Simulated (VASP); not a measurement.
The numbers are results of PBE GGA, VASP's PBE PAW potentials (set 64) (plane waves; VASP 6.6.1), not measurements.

Input for VASP

INCAR:
```
ALGO = Normal
EDIFF = 1E-6
ENCUT = 500
GGA = PE
ISMEAR = 0
LASPH = .True.
LCHARG = .True.
LMAXMIX = 4
LREAL = .False.
LWAVE = .False.
NELM = 100
PREC = Accurate
SIGMA = 0.05
SYSTEM = SnF4
```

POSCAR:
```
SnF4
1
   -2.0793672091     2.0793672091     4.1331964269
    2.0793672091    -2.0793672091     4.1331964269
    2.0793672091     2.0793672091    -4.1331964269
Sn F
1 4
Direct
  1.0000000000   1.0000000000   0.0000000000
  0.7690431012   0.7690431012   1.0000000000
  0.2309568988   0.2309568988   1.0000000000
  0.5000000000   1.0000000000   0.5000000000
  1.0000000000   0.5000000000   0.5000000000
```

### KPOINTS
```
Automatic mesh
0
Gamma
7 7 7
0 0 0
```

POTCAR, in this order: Sn_d F (PBE.64 set). Program: vasp_std.

Output

File OSZICAR:
```
       N       E                     dE             d eps       ncg     rms          rms(c)
DAV:   1     0.514234402874E+03    0.51423E+03   -0.22520E+04  2117   0.217E+03
DAV:   2     0.272321246445E+02   -0.48700E+03   -0.47270E+03  2469   0.601E+02
DAV:   3    -0.243010384750E+02   -0.51533E+02   -0.51338E+02  2170   0.184E+02
DAV:   4    -0.259466754777E+02   -0.16456E+01   -0.16425E+01  2525   0.362E+01
DAV:   5    -0.259892111092E+02   -0.42536E-01   -0.42518E-01  2488   0.552E+00    0.111E+01
DAV:   6    -0.229410671392E+02    0.30481E+01   -0.11045E+01  2986   0.438E+01    0.481E+00
DAV:   7    -0.228629343436E+02    0.78133E-01   -0.51789E-01  2621   0.618E+00    0.240E+00
DAV:   8    -0.228194787535E+02    0.43456E-01   -0.11505E-01  3009   0.436E+00    0.392E-01
DAV:   9    -0.228202081790E+02   -0.72943E-03   -0.18635E-02  3094   0.157E+00    0.147E-01
DAV:  10    -0.228205658330E+02   -0.35765E-03   -0.23659E-03  2511   0.426E-01    0.861E-02
DAV:  11    -0.228207667898E+02   -0.20096E-03   -0.29132E-04  2135   0.148E-01    0.265E-02
DAV:  12    -0.228207763964E+02   -0.96066E-05   -0.34379E-05  2847   0.661E-02    0.952E-03
DAV:  13    -0.228207763945E+02    0.19481E-08   -0.88228E-06  2298   0.393E-02
   1 F= -.22820776E+02 E0= -.22820776E+02  d E =-.345011E-15
```

### OUTCAR
```
------------------------ aborting loop because EDIFF is reached ----------------------------------------
  FORCE on cell =-STRESS in cart. coord.  units (eV):
  Direction    XX          YY          ZZ          XY          YZ          ZX
  --------------------------------------------------------------------------------------
  Total       -0.0469371     -0.0469371      0.1161608      0.0000000      0.0000000      0.0000000
  in kB       -1.0520068     -1.0520068      2.6035256      0.0000000      0.0000000      0.0000000
  external PRESSURE =       0.1665040 kB  Pullay stress =       0.0000000 kB
  volume of cell :       71.48
      direct lattice vectors                 reciprocal lattice vectors
    -2.079367209  2.079367209  4.133196427     0.000000000  0.240457769  0.120971749
     2.079367209 -2.079367209  4.133196427     0.240457769  0.000000000  0.120971749
     2.079367209  2.079367209 -4.133196427     0.240457769  0.240457769  0.000000000
 POSITION                                       TOTAL-FORCE (eV/Angst)
 -----------------------------------------------------------------------------------
      0.00000      0.00000      0.00000         0.000000      0.000000     -0.000000
      0.00000      0.00000      6.35721         0.000000      0.000000      0.012461
      0.00000      0.00000      1.90918        -0.000000     -0.000000     -0.012461
      0.00000      2.07937      0.00000         0.000000      0.000000     -0.000000
      2.07937      0.00000      0.00000         0.000000      0.000000      0.000000
 -----------------------------------------------------------------------------------
    total drift:                                0.000000      0.000000      0.000000
  FREE ENERGIE OF THE ION-ELECTRON SYSTEM (eV)
  ---------------------------------------------------
  free  energy   TOTEN  =       -22.8207763945 eV

  energy  without entropy=      -22.8207763945  energy(sigma->0) =      -22.82077639
```
(Selected blocks of OUTCAR.)

Without a dispersion term in the relaxation, distances and binding between the weakly bound layers, chains or molecules are unreliable, and so is what depends on them.

The structure comes from a computed database's SnF4 entry (I4/mmm); how it stands against other phases isn't given here. It was relaxed first, which changed the volume by +11 %.
